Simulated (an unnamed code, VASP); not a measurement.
# Cross-check of W5S (W(100), 5 layers, one monolayer of S on hollow sites) between VASP and the unnamed code, part 2 of 2

Wanted: the spread between two codes on one cell, functional and k mesh. Of the first pair: The structure shown is the start of the unnamed-code relaxation below; VASP solves that cell, so the two are compared at the walk's first step.

VASP 6.6.1 and the unnamed code.

So far: Starting point; the unnamed code: relaxation, PBE.

## (3) VASP: single point, PBE, start cell, pair 1

Level of this step: PBE, no spin polarisation; plane waves and PAW (W, S) (VASP).

The same cell, functional, mesh and smearing now go to VASP, with its own data sets.

Lines of VASP's logs that name or quote its potential files are left out.

INCAR

```
SYSTEM = W5S
PREC = Accurate
ENCUT = 520
EDIFF = 1E-06
NELM = 120
ISMEAR = -1
SIGMA = 0.1
LREAL = .FALSE.
ALGO = Normal
GGA = PE
NBANDS = 24
LASPH = .TRUE.
LORBIT = 11
LWAVE = .FALSE.
LCHARG = .FALSE.
ISIF = 2
LDIPOL = .TRUE.
IDIPOL = 3
DIPOL = 0.5 0.5 0.483
LVHAR = .TRUE.
GGA_COMPAT = .FALSE.
NELMDL = -8
KPAR = 2
```

POSCAR

```
W5S
1.0
    3.1600000000      0.0000000000      0.0000000000
    0.0000000000      3.1600000000      0.0000000000
    0.0000000000      0.0000000000     25.3200000000
W S
5 1
Direct
    0.0000000000      0.0000000000      0.3278041074
    0.5000000000      0.5000000000      0.3902053712
    0.0000000000      0.0000000000      0.4526066351
    0.5000000000      0.5000000000      0.5150078989
    0.0000000000      0.0000000000      0.5774091627
    0.5000000000      0.5000000000      0.6351319115
```

KPOINTS

```
Automatic mesh
0
Gamma
8 8 1
0 0 0
```

PAW data sets: W and S (PBE family, release 64).

Started as:

```sh
> mpirun -np 2 vasp_std
```

Numbers of over 12 decimals in the logs are rounded to 6 here.

Output:

```text
[banner, memory and clock lines left out]
running    2 mpi-ranks, on    1 nodes
 distrk:  each k-point on    1 cores,    2 groups
 distr:  one band on    1 cores,    1 groups

 POSCAR found type information on POSCAR W S
 POSCAR found :  2 types and       6 ions
 LDA part: xc-table for (Slater+PW92), standard interpolation
 POSCAR, INCAR and KPOINTS ok, starting setup
 FFT: planning ... GRIDC
 FFT: planning ... GRID_SOFT
 FFT: planning ... GRID
 WAVECAR not read
 entering main loop
       N       E                     dE             d eps       ncg     rms          rms(c)
DAV:   1     0.203525108182E+03    0.20353E+03   -0.13658E+04   720   0.119E+03
DAV:   2    -0.467006183561E+02   -0.25023E+03   -0.24065E+03  1080   0.261E+02
DAV:   3    -0.697922608536E+02   -0.23092E+02   -0.22309E+02   944   0.757E+01
DAV:   4    -0.709976108279E+02   -0.12053E+01   -0.11820E+01  1072   0.169E+01
DAV:   5    -0.710498964384E+02   -0.52286E-01   -0.51956E-01  1168   0.332E+00
DAV:   6    -0.710513001030E+02   -0.14037E-02   -0.14018E-02  1160   0.451E-01
DAV:   7    -0.710513717663E+02   -0.71663E-04   -0.71643E-04  1184   0.814E-02
DAV:   8    -0.710513761151E+02   -0.43489E-05   -0.43484E-05  1088   0.156E-02    0.425E+01
DAV:   9    -0.727283222829E+02   -0.16769E+01   -0.63628E+01  1160   0.244E+01    0.240E+01
DAV:  10    -0.204456584376E+03   -0.13173E+03   -0.15596E+03  1360   0.147E+02    0.400E+01
DAV:  11    -0.853272929291E+02    0.11913E+03   -0.56549E+02  1240   0.810E+01    0.204E+01
DAV:  12    -0.724546190467E+02    0.12873E+02   -0.15075E+02  1152   0.560E+01    0.120E+01
DAV:  13    -0.668138961526E+02    0.56407E+01   -0.34741E+01  1120   0.230E+01    0.498E+00
DAV:  14    -0.666933192584E+02    0.12058E+00   -0.32602E+00  1128   0.874E+00    0.399E+00
[...]
DAV:  24    -0.664181285293E+02   -0.21466E-04   -0.14800E-04  1112   0.430E-02    0.321E-02
DAV:  25    -0.664182041017E+02   -0.75572E-04   -0.65113E-05   928   0.343E-02    0.214E-02
DAV:  26    -0.664182526612E+02   -0.48559E-04   -0.94608E-05  1064   0.306E-02    0.531E-03
DAV:  27    -0.664183038041E+02   -0.51143E-04   -0.96077E-06   976   0.132E-02    0.874E-03
DAV:  28    -0.664183147450E+02   -0.10941E-04   -0.25572E-06   728   0.569E-03    0.412E-03
DAV:  29    -0.664183213121E+02   -0.65671E-05   -0.25757E-06   744   0.450E-03    0.247E-03
DAV:  30    -0.664183254353E+02   -0.41232E-05   -0.16338E-06   680   0.443E-03    0.230E-03
DAV:  31    -0.664183260725E+02   -0.63727E-06   -0.68240E-08   552   0.168E-03
   1 F= -.66418326E+02 E0= -.66334114E+02  d E =-.168424E+00
```

From OUTCAR (step 3):

```text
ion  position               nearest neighbor table
   1  0.000  0.000  0.328-   2 2.74   2 2.74   2 2.74   2 2.74   3 3.16
   2  0.500  0.500  0.390-   1 2.74   1 2.74   1 2.74   1 2.74   3 2.74   3 2.74   3 2.74   3 2.74
                             4 3.16
   3  0.000  0.000  0.453-   4 2.74   4 2.74   4 2.74   4 2.74   2 2.74   2 2.74   2 2.74   2 2.74
                             5 3.16   1 3.16
   4  0.500  0.500  0.515-   5 2.74   5 2.74   5 2.74   5 2.74   3 2.74   3 2.74   3 2.74   3 2.74
                             6 3.04   2 3.16
   5  0.000  0.000  0.577-   6 2.67   6 2.67   6 2.67   6 2.67   4 2.74   4 2.74   4 2.74   4 2.74
                             3 3.16
   6  0.500  0.500  0.635-   5 2.67   5 2.67   5 2.67   5 2.67   4 3.04

  LATTYP: Found a simple tetragonal cell.
 ALAT       =     3.1600000000
 C/A-ratio  =     8.0126582278

 Subroutine GETGRP returns: Found  8 space group operations
 (whereof  8 operations were pure point group operations)

The static configuration has the point symmetry C_4v.

 Found     15 irreducible k-points:

   k-points           NKPTS =     15   k-points in BZ     NKDIM =     15   number of bands    NBANDS=     24

   dimension x,y,z NGX =    24 NGY =   24 NGZ =  192
   dimension x,y,z NGXF=    48 NGYF=   48 NGZF=  384

   ENCUT  =  520.0 eV  38.22 Ry    6.18 a.u.   5.88  5.88 47.08*2*pi/ulx,y,z

   NELECT =      36.0000    total number of electrons

 k-points in reciprocal lattice and weights: Automatic mesh
   0.00000000  0.00000000  0.00000000       0.016
   0.12500000  0.00000000  0.00000000       0.062
   0.25000000  0.00000000  0.00000000       0.062
   0.37500000  0.00000000  0.00000000       0.062
   0.50000000  0.00000000  0.00000000       0.031
   0.12500000  0.12500000  0.00000000       0.062
   0.25000000  0.12500000  0.00000000       0.125
   0.37500000  0.12500000  0.00000000       0.125
   0.50000000  0.12500000  0.00000000       0.062
[...]
0.50000000  0.37500000  0.00000000       0.062
   0.50000000  0.50000000  0.00000000       0.016

 dipolmoment           0.000000      0.000000      0.039495 electrons x Angstroem

 average (electrostatic) potential at core
       1 -45.5372       2 -45.4535       3 -45.6601       4 -45.5266       5 -46.0220
       6 -92.3701

 E-fermi :   0.0906

 k-point     1 :       0.0000    0.0000    0.0000
  band No.  band energies     occupation
    ...
     15      -0.5796      1.99755
     16      -0.5796      1.99755
     17      -0.4873      1.99383
     18      -0.3753      1.98123
     19      -0.1076      1.75779
     20       0.2059      0.48000
     21       0.4687      0.04457
     22       0.4687      0.04457
     23       1.4919      0.00000
     24       1.6261      0.00000

 k-point     2 :       0.1250    0.0000    0.0000
  band No.  band energies     occupation
    ...
     16      -0.5710      1.99733
     17      -0.3888      1.98358
     18      -0.3800      1.98209
     19      -0.1202      1.78346
     20       0.1212      0.84805
     21       0.8154      0.00142
     22       0.8608      0.00090
     23       1.3852      0.00000
     24       1.5922      0.00000

 k-point     3 :       0.2500    0.0000    0.0000
  band No.  band energies     occupation
    ...
     15      -0.9478      1.99994
     16      -0.8605      1.99985
     17      -0.7523      1.99956
     18      -0.3649      1.97920
     19       0.0375      1.25934
     20       0.5826      0.01449
     21       0.8705      0.00082
     22       1.0778      0.00010
     23       1.3962      0.00000
     24       1.5862      0.00000

  Total       -6.0887872     -6.0887872     -5.2078927      0.0000000      0.0000000      0.0000000
  in kB      -38.5836679    -38.5836679    -33.0015811      0.0000000      0.0000000      0.0000000
  external PRESSURE =     -36.7229723 kB  Pullay stress =       0.0000000 kB

  energy-cutoff  :      520.00
  volume of cell :      252.84
      direct lattice vectors                 reciprocal lattice vectors
     3.160000000  0.000000000  0.000000000     0.316455696  0.000000000  0.000000000
     0.000000000  3.160000000  0.000000000     0.000000000  0.316455696  0.000000000
     0.000000000  0.000000000 25.320000000     0.000000000  0.000000000  0.039494471

 POSITION                                       TOTAL-FORCE (eV/Angst)
 -----------------------------------------------------------------------------------
      0.00000      0.00000      8.30000        -0.000000      0.000000      1.624039
      1.58000      1.58000      9.88000        -0.000000      0.000000     -1.630908
      0.00000      0.00000     11.46000        -0.000000     -0.000000      0.421815
      1.58000      1.58000     13.04000        -0.000000     -0.000000     -0.504048
      0.00000      0.00000     14.62000        -0.000000      0.000000      1.513671
      1.58000      1.58000     16.08154         0.000000      0.000000     -1.424569
 -----------------------------------------------------------------------------------
    total drift:                               -0.000000      0.000000     -0.000147

  FREE ENERGIE OF THE ION-ELECTRON SYSTEM (eV)
  ---------------------------------------------------
  free  energy   TOTEN  =       -66.4183260725 eV

  energy  without entropy=      -66.2499024811  energy(sigma->0) =      -66.33411428

 vacuum level on the upper side and lower side of the slab         5.104         4.391

 total charge
# of ion       s       p       d       tot
------------------------------------------
    1        0.633   0.388   3.987   5.008
    2        0.684   0.687   4.161   5.532
    3        0.680   0.704   4.163   5.547
    4        0.679   0.689   4.201   5.569
    5        0.576   0.579   4.084   5.239
    6        1.373   2.228   0.000   3.601
--------------------------------------------------
tot          4.625   5.274  20.595  30.494

[... 3 further parts left out ...]
```

## (4) Differences

Known differences besides the potentials themselves: the data sets hold 76 valence electrons in the unnamed code (on its default PAW (the set named soft_2) files) and 36 in VASP; the cutoff is 420 eV in the unnamed code and 520 eV in VASP. Total energies have different zeros and are not compared.

Forces (eV/Å; atoms numbered as in POSCAR):

| atom | unnamed code x, y, z | VASP x, y, z |
| --- | --- | --- |
| W1 | 0.000, 0.000, 1.391 | 0.000, 0.000, 1.624 |
| W2 | 0.000, 0.000, -1.608 | 0.000, 0.000, -1.631 |
| W3 | 0.000, 0.000, 0.422 | 0.000, 0.000, 0.422 |
| W4 | 0.000, 0.000, -0.517 | 0.000, 0.000, -0.504 |
| W5 | 0.000, 0.000, 1.668 | 0.000, 0.000, 1.514 |
| S6 | 0.000, 0.000, -1.356 | 0.000, 0.000, -1.425 |

The forces differ by 68 meV/Å r.m.s., which is 9.1 % of the r.m.s. force of 0.747 eV/Å (both taken over all components). Where the cell holds vacuum, a pressure given here is an average over it and none of the material.

## (5) the unnamed code: relaxation, PBE

This run makes the geometry at which the two programs are then compared.

The structure compared here is the end of the unnamed-code relaxation.

This is the run of step 2 again, met here at its other cell.

## (6) VASP: single point, PBE, relaxed atoms in a fixed cell, pair 2

The same cell, functional, mesh and smearing now go to VASP, with its own data sets.

INCAR: that of step 3 with these lines changed.

```diff
@@ -18,3 +18,3 @@
 IDIPOL = 3
-DIPOL = 0.5 0.5 0.483
+DIPOL = 0.5 0.5 0.482
 LVHAR = .TRUE.
```

POSCAR: that of step 3 with these lines changed.

```diff
@@ -11,4 +11,4 @@
     0.0000000000      0.0000000000      0.4526066351
-    0.5000000000      0.5000000000      0.5150078989
-    0.0000000000      0.0000000000      0.5774091627
-    0.5000000000      0.5000000000      0.6351319115
+    0.5000000000      0.5000000000      0.5133973251
+    0.0000000000      0.0000000000      0.5803881527
+    0.5000000000      0.5000000000      0.6265893072
```

KPOINTS is that of step 3.

Started as:

```sh
> mpirun -np 2 vasp_std
```

Output:

```text
[... set-up lines as in an earlier step ...]
 entering main loop
       N       E                     dE             d eps       ncg     rms          rms(c)
DAV:   1     0.207388135459E+03    0.20739E+03   -0.13678E+04   720   0.119E+03
DAV:   2    -0.471734482849E+02   -0.25456E+03   -0.24510E+03  1096   0.262E+02
DAV:   3    -0.701026830218E+02   -0.22929E+02   -0.22395E+02   944   0.765E+01
DAV:   4    -0.712723280510E+02   -0.11696E+01   -0.11434E+01  1096   0.165E+01
[...]
DAV:  29    -0.666581789324E+02   -0.13037E-04   -0.36204E-06   664   0.604E-03    0.414E-03
DAV:  30    -0.666581816175E+02   -0.26850E-05   -0.33931E-07   608   0.335E-03    0.304E-03
DAV:  31    -0.666581823543E+02   -0.73680E-06   -0.23618E-07   552   0.195E-03
   1 F= -.66658182E+02 E0= -.66577290E+02  d E =-.161784E+00
```

OUTCAR, selected parts (step 6):

```text
  Total       -4.9980811     -4.9980811     -3.0698268      0.0000000      0.0000000      0.0000000
  in kB      -31.6720386    -31.6720386    -19.4530004      0.0000000      0.0000000      0.0000000
  external PRESSURE =     -27.5990258 kB  Pullay stress =       0.0000000 kB

 POSITION                                       TOTAL-FORCE (eV/Angst)
 -----------------------------------------------------------------------------------
      0.00000      0.00000      8.30000         0.000000      0.000000      1.620028
      1.58000      1.58000      9.88000         0.000000      0.000000     -1.779700
      0.00000      0.00000     11.46000        -0.000000     -0.000000      0.397220
      1.58000      1.58000     12.99922         0.000000      0.000000     -0.071582
      0.00000      0.00000     14.69543         0.000000      0.000000     -0.109822
      1.58000      1.58000     15.86524         0.000000      0.000000     -0.056145
 -----------------------------------------------------------------------------------
    total drift:                                0.000000      0.000000      0.000343

  FREE ENERGIE OF THE ION-ELECTRON SYSTEM (eV)
  ---------------------------------------------------
  free  energy   TOTEN  =       -66.6581823543 eV

  energy  without entropy=      -66.4963981545  energy(sigma->0) =      -66.57729025

[... 2 parts as in an earlier step ...]

[... 1 further part left out ...]
[key lines of the parts left out:]
E-fermi :   0.2748
```

## (7) Side by side

What differs besides the data sets and the points named for the pairs above, as far as they apply: the data sets hold 76 valence electrons in the unnamed code (on its default PAW (the set named soft_2) files) and 36 in VASP. Total energies have different zeros and are not compared.

Compared:

```csv
quantity,unnamed code,VASP,difference
"work function, lower of the two faces (eV)",4.25,4.26,-0.02
"work function, higher of the two faces (eV)",4.53,4.53,+0.01
```

Forces (eV/Å; atoms numbered as in POSCAR):

```
atom       unnamed x, y, z          VASP x, y, z
  W1   0.000, 0.000, 1.387   0.000, 0.000, 1.620
  W2  0.000, 0.000, -1.754  0.000, 0.000, -1.780
  W3   0.000, 0.000, 0.368   0.000, 0.000, 0.397
  W4   0.000, 0.000, 0.000  0.000, 0.000, -0.072
  W5   0.000, 0.000, 0.000  0.000, 0.000, -0.110
  S6  0.000, 0.000, -0.001  0.000, 0.000, -0.056
```

The forces differ by 65 meV/Å r.m.s., which is 11.3 % of the r.m.s. force of 0.576 eV/Å (both taken over all components). Where the cell holds vacuum, a pressure given here is an average over it and none of the material.

## (8) Results

```json
{
 "r.m.s. force difference (single point, PBE, start cell, pair 1)": "9.1 % of the r.m.s. force",
 "r.m.s. force difference (single point, PBE, relaxed atoms in a fixed cell, pair 2)": "11 % of the r.m.s. force"
}
```

What this shows: The r.m.s. force difference is 11 % of the r.m.s. force (single point, PBE, relaxed atoms in a fixed cell, pair 2), beyond the 3 % picked in this series as the mark of a large difference. The data sets hold unlike numbers of valence electrons (76 in the unnamed code and 36 in VASP), so part of the differences may come from the potentials. What causes the difference of the single point, PBE, start cell, pair 1 pair stays open here. What causes the difference of the single point, PBE, relaxed atoms in a fixed cell, pair 2 pair stays open here. Such differences can come from data sets, numerical settings and the points named under the comparisons, not from the functional's error against experiment.

[Lines on the potential files, build, host, timing and source positions are cut from VASP's logs without a mark.]

[Logs are printed without paths, hosts, clocks, repeated set-up lines and the standing remarks that a program may print on its own settings, such as how far it seeks lower states.]

[Hosts, paths, dates, database ids (printed as entryN), source tags and the programs' standing remarks are cut or masked in the printed files.]

[VASP runs that did not converge can be left out without a line of their own.]
